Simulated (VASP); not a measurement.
Consider the following.

```xyz
5
Lattice="-2.0404 2.0404 3.9017 2.0404 -2.0404 3.9017 2.0404 2.0404 -3.9017" Properties=species:S:1:pos:R:3 pbc="T T T"
Sn     0.0000     0.0000     0.0000
F      0.0000     0.0000     5.9046
F      0.0000     0.0000     1.8988
F      0.0000     2.0404     0.0000
F      2.0404     0.0000     0.0000
```

These are r2SCAN meta-GGA, VASP's PBE PAW potentials (set 64) (plane waves; VASP) values and carry that method's errors. Numerical set-up: 520 eV cut-off, 9×9×9 Γ-centred mesh, tetrahedra with Blöchl corrections, potentials Sn_d F.

Q: The job: SnF$_{4}$ (space group I4/mmm), 5 atoms, r2SCAN, static run, 520 eV, 9×9×9 Γ-centred mesh, then bands along a high-symmetry path (9 segments of 6 k-points) in the same run. Roughly how much core time does it take on a busy server core?

A: About 8 core-minutes (one run on a shared machine, a rough figure). It had 75 irreducible k-points on the mesh besides those of the band path, 25 bands, up to 1774 plane waves and 22 electronic steps.

The structure comes from a computed database's SnF4 entry (I4/mmm); how it stands against other phases isn't given here. It was relaxed first.
